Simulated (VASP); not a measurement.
Computed with LDA (Ceperley-Alder, Perdew-Zunger), VASP's LDA PAW potentials (set 64) (plane waves; VASP 6.6.1).

Input for VASP

KPOINTS:
```
K-points
0
Gamma
 5 5 7
```

INCAR:
```
ALGO=Normal
EDIFF=1E-6
EDIFFG=-0.02
ENCUT=620
IBRION=2
ISIF=3
ISMEAR=0
LASPH=.True.
LCHARG=.False.
LMAXMIX=4
LREAL=.False.
LWAVE=.False.
NELM=100
NSW=40
PREC=Accurate
SIGMA=0.05
SYSTEM=ZnF2
```

File POSCAR:
```
ZnF2
1
    4.6363308185    -0.0000000000     0.0000000000
    0.0000000000     4.6363308185     0.0000000000
    0.0000000000     0.0000000000     3.0928174160
Zn F
2 4
Direct
  0.0000000000   0.0000000000   0.0000000000
  0.5000000000   0.5000000000   0.5000000000
  0.3032231144   0.3032231144   0.0000000000
  0.8032231144   0.1967768856   0.5000000000
  0.1967768856   0.8032231144   0.5000000000
  0.6967768856   0.6967768856   0.0000000000
```

POTCAR, in this order: Zn F (LDA.64 set). Program: vasp_std.

What VASP printed:

### OSZICAR
```
       N       E                     dE             d eps       ncg     rms          rms(c)
DAV:   1     0.664231064066E+03    0.66423E+03   -0.30358E+04  1496   0.264E+03
DAV:   2     0.453596680145E+02   -0.61887E+03   -0.59211E+03  1659   0.606E+02
DAV:   3    -0.277053471548E+02   -0.73065E+02   -0.72325E+02  1698   0.212E+02
DAV:   4    -0.294870877859E+02   -0.17817E+01   -0.17789E+01  1712   0.349E+01
DAV:   5    -0.295035640821E+02   -0.16476E-01   -0.16474E-01  1712   0.337E+00    0.157E+01
DAV:   6    -0.270364835559E+02    0.24671E+01   -0.73501E+00  2466   0.459E+01    0.101E+01
DAV:   7    -0.270997938993E+02   -0.63310E-01   -0.19198E+00  1495   0.102E+01    0.589E+00
DAV:   8    -0.270930073959E+02    0.67865E-02   -0.61912E-01  2300   0.159E+01    0.165E+00
DAV:   9    -0.270433524540E+02    0.49655E-01   -0.18592E-01  2562   0.136E+01    0.238E-01
DAV:  10    -0.270469588414E+02   -0.36064E-02   -0.46849E-02  2188   0.238E+00    0.204E-01
DAV:  11    -0.270463162185E+02    0.64262E-03   -0.38094E-03  2336   0.128E+00    0.382E-02
DAV:  12    -0.270463738629E+02   -0.57644E-04   -0.59225E-04  1572   0.221E-01    0.210E-02
DAV:  13    -0.270463643659E+02    0.94970E-05   -0.68727E-05  1803   0.242E-01    0.582E-03
DAV:  14    -0.270463649635E+02   -0.59761E-06   -0.40394E-06  1384   0.268E-02
   1 F= -.27046365E+02 E0= -.27046365E+02  d E =-.270464E+02
```

**OUTCAR**
```
------------------------ aborting loop because EDIFF is reached ----------------------------------------
  FORCE on cell =-STRESS in cart. coord.  units (eV):
  Direction    XX          YY          ZZ          XY          YZ          ZX
  --------------------------------------------------------------------------------------
  Total       -0.0572918     -0.0572918      0.0298183      0.0000000      0.0000000      0.0000000
  in kB       -1.3807031     -1.3807031      0.7186049      0.0000000      0.0000000      0.0000000
  external PRESSURE =      -0.6809338 kB  Pullay stress =       0.0000000 kB
  volume of cell :       66.48
      direct lattice vectors                 reciprocal lattice vectors
     4.636330819  0.000000000  0.000000000     0.215687801  0.000000000  0.000000000
     0.000000000  4.636330819  0.000000000     0.000000000  0.215687801  0.000000000
     0.000000000  0.000000000  3.092817416     0.000000000  0.000000000  0.323329788
 POSITION                                       TOTAL-FORCE (eV/Angst)
 -----------------------------------------------------------------------------------
      0.00000      0.00000      0.00000        -0.000000      0.000000      0.000000
      2.31817      2.31817      1.54641        -0.000000      0.000000      0.000000
      1.40584      1.40584      0.00000        -0.001680     -0.001680      0.000000
      3.72401      0.91232      1.54641        -0.001680      0.001680      0.000000
      0.91232      3.72401      1.54641         0.001680     -0.001680      0.000000
      3.23049      3.23049      0.00000         0.001680      0.001680      0.000000
 -----------------------------------------------------------------------------------
    total drift:                                0.000000      0.000000      0.000000
  FREE ENERGIE OF THE ION-ELECTRON SYSTEM (eV)
  ---------------------------------------------------
  free  energy   TOTEN  =       -27.0463649635 eV

  energy  without entropy=      -27.0463649635  energy(sigma->0) =      -27.04636496

 reached required accuracy - stopping structural energy minimisation
```
(Selected blocks of OUTCAR.)

The compound is ZnF2 in the rutile structure. It was relaxed first.
